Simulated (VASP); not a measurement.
Here is the system:

```xyz
2
Lattice="0.0000 3.1973 3.1973 3.1973 0.0000 3.1973 3.1973 3.1973 0.0000" Properties=species:S:1:pos:R:3 pbc="T T T"
Hg     0.0000     0.0000     0.0000
Se     1.5986     1.5986     1.5986
```

Computed with PW91 GGA, VASP's PBE PAW potentials (set 64) (plane waves; VASP). Numerical set-up: 520 eV cut-off, 10×10×10 Γ-centred mesh, first-order Methfessel-Paxton smearing of 0.10 eV, potentials Hg Se.

Task: Give the stress tensor in GPa (positive for a compressed cell).

Result: 
```
-2.17   0.00   0.00
 0.00  -2.17   0.00
 0.00   0.00  -2.17
```
The pressure is its mean diagonal, -2.17 GPa.

The compound is HgSe in the zinc blende structure. This cell is one point of a volume scan, at 1.06 of the reference volume.
